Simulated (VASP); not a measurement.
All values below come from PBE GGA, VASP's PBE PAW potentials (set 64) (plane waves; VASP).

Input for VASP

### INCAR
```
LCHARG = .FALSE.
ALGO = Normal
LWAVE = .FALSE.
ISMEAR = -1
LASPH = .TRUE.   ! aspherical one-centre terms
GGA = PE
SIGMA = 0.1   ! width (eV)
NELM = 100
LMAXMIX = 6   ! l cut-off of mixed one-centre charges
ENCUT = 180
ISIF = 2
PREC = Accurate
LREAL = .FALSE.   ! projection in real space or not
SYSTEM = HfSi2
EDIFF = 1E-6
```

File POSCAR:
```
HfSi2
1
    1.8390710000    -7.3586900000     0.0000000000
    1.8390710000     7.3586900000     0.0000000000
    0.0000000000     0.0000000000     3.6799880000
Hf Si
2 4
Direct
  0.8942600000   0.1057400000   0.2500000000
  0.1057400000   0.8942600000   0.7500000000
  0.2502100000   0.7497900000   0.2500000000
  0.7497900000   0.2502100000   0.7500000000
  0.4471700000   0.5528300000   0.7500000000
  0.5528300000   0.4471700000   0.2500000000
```

File KPOINTS:
```
Automatic mesh
0
Gamma
6 6 6
0 0 0
```

POTCAR, in this order: Hf_pv Si (PBE.64 set). Program: vasp_std.

The resulting files:

OUTCAR:
```
 ion  position               nearest neighbor table
   1  0.894  0.106  0.250-   5 2.72   5 2.72   5 2.72   5 2.72   3 2.81   3 2.81   4 2.81   4 2.81
                             6 2.97   6 2.97   2 3.62   2 3.62
   2  0.106  0.894  0.750-   6 2.72   6 2.72   6 2.72   6 2.72   4 2.81   4 2.81   3 2.81   3 2.81
                             5 2.97   5 2.97   1 3.62   1 3.62
   3  0.250  0.750  0.250-   4 2.60   4 2.60   4 2.60   4 2.60   1 2.81   1 2.81   2 2.81   2 2.81
  LATTYP: Found a base centered orthorhombic cell.
 ALAT       =     3.6781420000
 B/A-ratio  =     4.0013082692
 C/A-ratio  =     1.0005018838
 Subroutine PRICEL returns:
 Original cell was already a primitive cell.
 Subroutine GETGRP returns: Found  8 space group operations
The static configuration has the point symmetry C_2h.
 The point group associated with its full space group is D_2h.
The dynamic configuration has the point symmetry C_2h.
 Subroutine INISYM returns: Found  8 space group operations
 Subroutine IBZKPT returns following result:
 Found     52 irreducible k-points:

 Following reciprocal coordinates:
            Coordinates               Weight
  0.000000  0.000000  0.000000      1.000000
  0.166667  0.000000  0.000000      4.000000
  0.333333  0.000000  0.000000      4.000000
  0.500000  0.000000  0.000000      2.000000
  0.166667  0.166667  0.000000      2.000000
  0.333333  0.166667  0.000000      4.000000
  0.500000  0.166667  0.000000      4.000000
 -0.333333  0.166667  0.000000      4.000000
 -0.166667  0.166667  0.000000      2.000000
  0.333333  0.333333  0.000000      2.000000
  0.500000  0.333333  0.000000      4.000000
 -0.333333  0.333333  0.000000      2.000000
  0.500000  0.500000  0.000000      1.000000
  0.000000  0.000000  0.166667      2.000000
  0.166667  0.000000  0.166667      8.000000
  0.333333  0.000000  0.166667      8.000000
  0.500000  0.000000  0.166667      4.000000
  0.166667  0.166667  0.166667      4.000000
...
```

OSZICAR:
```
       N       E                     dE             d eps       ncg     rms          rms(c)
DAV:   1     0.564820937803E+02    0.56482E+02   -0.99566E+03  2624   0.651E+02
DAV:   2    -0.420719812949E+02   -0.98554E+02   -0.96194E+02  2858   0.180E+02
DAV:   3    -0.461096007645E+02   -0.40376E+01   -0.39682E+01  2966   0.311E+01
DAV:   4    -0.461575222823E+02   -0.47922E-01   -0.47735E-01  2760   0.369E+00
DAV:   5    -0.461584918514E+02   -0.96957E-03   -0.96853E-03  2948   0.399E-01    0.565E+01
DAV:   6    -0.447332518868E+02    0.14252E+01   -0.45984E+00  2636   0.921E+00    0.355E+01
DAV:   7    -0.446434841678E+02    0.89768E-01   -0.13992E+00  2738   0.616E+00    0.425E+00
DAV:   8    -0.445916926998E+02    0.51791E-01   -0.33679E-01  2682   0.269E+00    0.119E+00
DAV:   9    -0.445928859042E+02   -0.11932E-02   -0.21179E-02  2846   0.735E-01    0.601E-01
DAV:  10    -0.445923470948E+02    0.53881E-03   -0.34404E-03  2812   0.237E-01    0.335E-01
DAV:  11    -0.445923504505E+02   -0.33558E-05   -0.20464E-04  2840   0.694E-02    0.550E-02
DAV:  12    -0.445923480835E+02    0.23670E-05   -0.80989E-06  2884   0.156E-02    0.875E-03
DAV:  13    -0.445923475852E+02    0.49833E-06   -0.22077E-06  2206   0.825E-03
   1 F= -.44592348E+02 E0= -.44565990E+02  d E =-.527161E-01
```

OUTCAR:
```
------------------------ aborting loop because EDIFF is reached ----------------------------------------
  FORCE on cell =-STRESS in cart. coord.  units (eV):
  Direction    XX          YY          ZZ          XY          YZ          ZX
  --------------------------------------------------------------------------------------
  Total       -2.6412463     -3.2468332     -3.6926098      0.0000000      0.0000000      0.0000000
  in kB      -42.4858281    -52.2270099    -59.3975595      0.0000000      0.0000000      0.0000000
  external PRESSURE =     -51.3701325 kB  Pullay stress =       0.0000000 kB
  volume of cell :       99.60
      direct lattice vectors                 reciprocal lattice vectors
     1.839071000 -7.358690000  0.000000000     0.271876398 -0.067946876  0.000000000
     1.839071000  7.358690000  0.000000000     0.271876398  0.067946876  0.000000000
     0.000000000  0.000000000  3.679988000     0.000000000  0.000000000  0.271740017
  FREE ENERGIE OF THE ION-ELECTRON SYSTEM (eV)
  ---------------------------------------------------
  free  energy   TOTEN  =       -44.5923475852 eV

  energy  without entropy=      -44.5396314958  energy(sigma->0) =      -44.56598954
```
(Selected blocks of OUTCAR.)

At this cut-off the stress carries a Pulay error, which pulls relaxed volumes low.

The structure comes from a computed database's HfSi2 entry; how it stands against other phases isn't given here. The cell was not relaxed at this level. The run is one of a series of settings (ENCUT = 180 against the base run), some of them coarse on purpose.
